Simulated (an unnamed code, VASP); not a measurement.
# H109C4NO49: VASP beside the unnamed code, part 2 of 2

One calculation is typed for both programs; each brings its own data sets. How far apart do they land? Of the first pair: The structure shown is the start of the unnamed-code relaxation below; VASP solves that cell, so the two are compared at the walk's first step.

VASP 6.6.1 and the unnamed code.

So far. Step 3 (VASP: single point, PBE with D3(BJ), start cell, pair 1): The run ends at a pressure of -2.01 GPa, with forces up to 2.8 eV/Å.

## 4. Comparison

Known differences besides the potentials themselves: fixed occupations in the unnamed code, narrow Gaussian smearing in VASP; the cutoff is 420 eV in the unnamed code and 520 eV in VASP (PREC = Accurate, projectors in real space). Total energies have different zeros and are not compared.

Forces on 10 of the 163 atoms, those with the largest forces and the largest differences (eV/Å; atoms numbered as in POSCAR):

| atom | unnamed code x, y, z | VASP x, y, z |
| --- | --- | --- |
| C2 | 0.974, -1.028, -1.595 | 0.955, -1.039, -1.606 |
| C4 | -0.658, -2.294, 1.486 | -0.632, -2.298, 1.483 |
| N5 | -1.331, 0.820, 0.113 | -1.333, 0.813, 0.136 |
| H6 | 1.303, 1.718, 1.152 | 1.304, 1.727, 1.154 |
| H15 | -0.322, 1.615, -0.268 | -0.316, 1.598, -0.263 |
| H16 | 0.738, 0.280, -1.884 | 0.744, 0.283, -1.896 |
| H17 | 1.094, 0.762, 1.105 | 1.099, 0.773, 1.115 |
| H48 | -0.491, 0.559, -0.282 | -0.384, 0.540, -0.305 |
| H114 | -0.256, -0.320, -0.812 | -0.289, -0.352, -0.963 |
| O163 | 0.234, 0.433, 0.639 | 0.263, 0.463, 0.782 |

The forces differ by 44 meV/Å r.m.s., which is 8.8 % of the r.m.s. force of 0.498 eV/Å (both taken over all components).

## 5. The unnamed code: relaxation, PBE with D3(BJ)

This run makes the geometry at which the two programs are then compared.

The structure compared here is the end of the unnamed-code relaxation.

This is the run of step 2 again, met here at its other cell.

## 6. VASP: single point, PBE with D3(BJ), relaxed atoms in a fixed cell, pair 2

The same cell, functional and mesh now go to VASP, with its own data sets.

Input file INCAR:

```
SYSTEM = H109C4NO49
PREC = Accurate
ENCUT = 520
EDIFF = 1E-06
NELM = 120
ISMEAR = 0
SIGMA = 0.01
LREAL = Auto
ALGO = Normal
GGA = PE
IVDW = 12
NBANDS = 326
LORBIT = 11
LWAVE = .FALSE.
LCHARG = .FALSE.
ISIF = 2
LASPH = .TRUE.
GGA_COMPAT = .FALSE.
EFERMI = MIDGAP
```

Input file POSCAR:

```
H109C4NO49
1.0
   11.6571900000      0.0000000000      0.0000000000
    0.0000000000     11.6571900000      0.0000000000
    0.0000000000      0.0000000000     11.6571900000
C N H O
4 1 109 49
Direct
    0.6609700000      0.3113100000      0.4589400000
    0.7053000000      0.1098900000      0.4144000000
    0.6878400000      0.1728300000      0.6140100000
    0.8523800000      0.2346300000      0.4974800000
    0.7266200000      0.2071800000      0.4962000000
    0.6760100000      0.3794600000      0.5217200000
    0.5695500000      0.2899900000      0.4568000000
    0.6903700000      0.3374500000      0.3737800000
    0.7368000000      0.1346400000      0.3296200000
    0.7499100000      0.0331200000      0.4454200000
    0.6130300000      0.0930600000      0.4119300000
    0.6941000000      0.2480100000      0.6699500000
    0.5985300000      0.1446100000      0.6084000000
    0.7437400000      0.1034600000      0.6439800000
    0.8997900000      0.1579100000      0.5235400000
    0.8777700000      0.2612100000      0.4109800000
    0.8677500000      0.3042400000      0.5586900000
    0.1502200000      0.5314400000      0.8728800000
    0.2551900000      0.4468000000      0.8599500000
    0.8258300000      0.0330700000      0.1489000000
    0.9527100000      0.0574200000      0.1932300000
    0.9974900000      0.2714300000      0.8812700000
    0.9974100000      0.3633800000      0.7835300000
    0.3243200000      0.5043400000      0.4793700000
    0.3280000000      0.6178100000      0.5577700000
    0.9579400000      0.8542300000      0.8962000000
    0.8583600000      0.7649000000      0.8960400000
    0.3075600000      0.2937800000      0.0071900000
    0.4164800000      0.3326600000      0.9385000000
    0.9702400000      0.5919100000      0.9878600000
[... 127 atom lines left out ...]
    0.5727000000      0.8115600000      0.1567200000
    0.3852100000      0.3034500000      0.6372400000
    0.2348100000      0.8407500000      0.0477700000
    0.2731700000      0.1925400000      0.1160200000
    0.0345900000      0.9381800000      0.9908800000
    0.2485100000      0.3732300000      0.4531200000
```

Input file KPOINTS:

```
Automatic mesh
0
Gamma
1 1 1
0 0 0
```

The projector-augmented-wave data sets are C, N, H and O (PBE family, release 64).

Started as:

```console
$ export OMP_NUM_THREADS=3
$ mpirun -np 1 vasp_gam
```

Numbers of over 12 decimals in the logs are rounded to 6 here.

Log:

```text
[... set-up lines as in an earlier step ...]
 entering main loop
       N       E                     dE             d eps       ncg     rms          rms(c)
DAV:   1     0.330101941215E+04    0.33010E+04   -0.23114E+05   684   0.121E+03
DAV:   2    -0.528792328490E+03   -0.38298E+04   -0.36742E+04   794   0.304E+02
DAV:   3    -0.877455652953E+03   -0.34866E+03   -0.34612E+03   832   0.946E+01
DAV:   4    -0.883382716179E+03   -0.59271E+01   -0.59119E+01   816   0.136E+01
[...]
DAV:  16    -0.808965338301E+03    0.22206E-04   -0.52157E-05   712   0.209E-02    0.125E-02
DAV:  17    -0.808965334297E+03    0.40038E-05   -0.12998E-05   800   0.112E-02    0.752E-03
DAV:  18    -0.808965333501E+03    0.79563E-06   -0.87859E-06   776   0.691E-03
   1 F= -.81473387E+03 E0= -.81473387E+03  d E =0.000000E+00
```

From OUTCAR (step 6):

```text
  FREE ENERGIE OF THE ION-ELECTRON SYSTEM (eV)
  ---------------------------------------------------
  free  energy   TOTEN  =      -814.7338651065 eV

  energy  without entropy=     -814.7338651065  energy(sigma->0) =     -814.73386511
```

The run ends at a pressure of -0.50 GPa, with forces up to 0.15 eV/Å.

## 7. Differences

Both answers:

| quantity | unnamed code | VASP | difference |
| --- | --- | --- | --- |
| gap on the k mesh (eV) | 4.808 | 4.825 | -0.017 |

Forces on 8 of the 163 atoms, those with the largest forces and the largest differences (eV/Å; atoms numbered as in POSCAR):

| atom | unnamed code x, y, z | VASP x, y, z |
| --- | --- | --- |
| H25 | -0.001, 0.005, 0.014 | -0.016, 0.070, 0.096 |
| H32 | -0.014, -0.004, 0.002 | -0.109, -0.051, 0.015 |
| H38 | -0.014, 0.007, -0.006 | 0.018, -0.021, 0.104 |
| H42 | -0.007, -0.003, -0.015 | -0.026, -0.018, -0.119 |
| H74 | 0.005, 0.002, -0.009 | 0.062, 0.085, -0.061 |
| H111 | 0.000, -0.004, -0.004 | 0.032, -0.107, -0.032 |
| H114 | -0.008, 0.008, -0.010 | -0.090, 0.077, -0.085 |
| O163 | 0.010, -0.007, 0.011 | 0.085, -0.072, 0.084 |

The forces differ by 51 meV/Å r.m.s., where the r.m.s. force is 0.007 eV/Å in the unnamed code and 0.051 eV/Å in VASP: the atoms lie near their places of rest in the unnamed code, so a percentage would say little (all taken over all components). A gap on the mesh is an upper bound, since the band edges may lie between its points.

## 8. What came out

| Item | Value |
| --- | --- |
| r.m.s. force difference (single point, PBE with D3(BJ), start cell, pair 1) | 8.8 % of the r.m.s. force |
| r.m.s. force difference (single point, PBE with D3(BJ), relaxed atoms in a fixed cell, pair 2) | 51 meV/Å |

The r.m.s. force difference is 51 meV/Å (single point, PBE with D3(BJ), relaxed atoms in a fixed cell, pair 2), beyond the 12 meV/Å picked in this series as the mark of a large difference. What causes the difference of the single point, PBE with D3(BJ), start cell, pair 1 pair stays open here. What causes the difference of the single point, PBE with D3(BJ), relaxed atoms in a fixed cell, pair 2 pair stays open here. Such differences can come from data sets, numerical settings and the points named under the comparisons, not from the functional's error against experiment.

[Lines on the potential files, build, host, timing and source positions are cut from VASP's logs without a mark.]

[Logs are printed without paths, hosts, clocks, repeated set-up lines and the standing remarks that a program may print on its own settings, such as how far it seeks lower states.]

[Hosts, paths, dates, database ids (printed as entryN), source tags and the programs' standing remarks are cut or masked in the printed files.]

[VASP runs that did not converge can be left out without a line of their own.]
